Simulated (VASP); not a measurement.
Input for VASP

KPOINTS:
```
kpoints
0
gamma
  7 7 2
```

POSCAR:
```
Ho
1
    3.5155100000     0.0000000000     0.0000000000
   -1.7577550000     3.0445200000     0.0000000000
    0.0000000000     0.0000000000    11.3111760000
Ho
4
Direct
 -0.0134510000  -0.0072780000   0.0001980000
  0.0302060000   0.0254240000   0.5013230000
  0.3332960000   0.6581920000   0.2503320000
  0.6499480000   0.3236620000   0.7481470000
```

### INCAR
```
ALGO = Normal   ! blocked Davidson
ENCUT = 300   ! plane-wave cut-off (eV)
SYSTEM = Ho
LWAVE = F
SIGMA = 0.1   ! width (eV)
GGA = PE   ! PBE
MAGMOM = 4*4.0
NELM = 100
ISPIN = 2   ! spin-polarised
LASPH = T   ! aspherical one-centre terms
LREAL = F   ! projection in real space or not
ISIF = 2   ! forces and stress, cell fixed
LORBIT = 11
PREC = Accurate
LCHARG = F
EDIFF = 1E-6
LMAXMIX = 6
ISMEAR = -1
```

POTCAR, in this order: Ho (PBE.64 set). Program: vasp_std.

Q: Translate this PBE calculation to the unnamed code.

A: One equivalent input (not run):
Unnamed-code input:
```yaml
crystal:
  lattice:
    - [3.5155100, 0.0000000, 0.0000000]
    - [-1.7577550, 3.0445200, 0.0000000]
    - [0.0000000, 0.0000000, 11.3111760]
  atoms:
    - { symbol: Ho, position: [-0.0134510, -0.0072780, 0.0001980], spin: 4 }
    - { symbol: Ho, position: [0.0302060, 0.0254240, 0.5013230], spin: 4 }
    - { symbol: Ho, position: [0.3332960, 0.6581920, 0.2503320], spin: 4 }
    - { symbol: Ho, position: [0.6499480, 0.3236620, 0.7481470], spin: 4 }
kpoints:
  mp_grid: { grid: [7, 7, 2] }
hamiltonian:
  xc: pbe
  pseudopotentials: { kind: paw }
magnetization: { spin_polarized: true }
scf:
  occupations: { method: fermi_dirac, width: 0.1 }
  max_iter: 100
output: { forces: true, stress: true, eigenvalues: true }
```
What does not carry over: each code has its own PAW files, so the cut-off isn't converted (ENCUT is set for VASP's; basis.ecutwfc is left out, and the unnamed code then takes the one that its files recommend); the unnamed code stops its SCF on the density residual and VASP on the energy change (EDIFF).

The structure was generated: Ho was put into an ordered model structure, which need not be its known phase. The cell was not relaxed at this level, atoms are displaced from their ideal sites.
